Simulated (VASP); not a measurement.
VASP runs on GaAs (zinc blende) share one base input (PBEsol GGA, plane waves, VASP's PBE PAW potentials (set 64)) and change the settings named in each case.

File KPOINTS:
```
K-points
0
gamma
 7 7 7
```

POSCAR:
```
GaAs
1.0
  0.0000000000   2.8250000000   2.8250000000
  2.8250000000   0.0000000000   2.8250000000
  2.8250000000   2.8250000000   0.0000000000
Ga As
1 1
Direct
  0.0000000000   0.0000000000   0.0000000000
  0.2500000000   0.2500000000   0.2500000000
```

INCAR:
```
SYSTEM=GaAs
GGA=PS   ! PBEsol
LCHARG=.FALSE.
NELM=100   ! most electronic steps
ENCUT=550   ! plane-wave cut-off (eV)
LASPH=.TRUE.   ! aspherical one-centre terms
PREC=Accurate
SIGMA=0.05   ! width (eV)
EDIFF=1E-7   ! SCF stop (eV)
LREAL=.FALSE.
ISMEAR=0
ISIF=2   ! forces and stress, cell fixed
LWAVE=.FALSE.
ALGO=Normal   ! blocked Davidson
LMAXMIX=4   ! l cut-off of mixed one-centre charges
```

POTCAR, in this order: Ga_d As (PBE.64 set). Program: vasp_std.

```csv
change,P (GPa),electronic steps
base run,0.46,12
"LOPTICS = .TRUE., NBANDS = 10, NEDOS = 601",0.47,14
"LOPTICS = .TRUE., NBANDS = 11, NEDOS = 601",0.45,12
"LOPTICS = .TRUE., NBANDS = 13, NEDOS = 601",0.46,12
"LOPTICS = .TRUE., NBANDS = 17, NEDOS = 601",0.47,12
"LOPTICS = .TRUE., NBANDS = 25, NEDOS = 601",0.46,12
"LOPTICS = .TRUE., NBANDS = 41, NEDOS = 601",0.47,13
"LOPTICS = .TRUE., NBANDS = 73, NEDOS = 601",0.47,13
"LOPTICS = .TRUE., NBANDS = 137, NEDOS = 601",0.47,13
```

The compound is GaAs in the zinc blende structure. The cell was not relaxed at this level. The pressure follows from the occupied states, so added empty bands should leave it unchanged: the differences in its last digit are numerical scatter, not a trend with NBANDS.
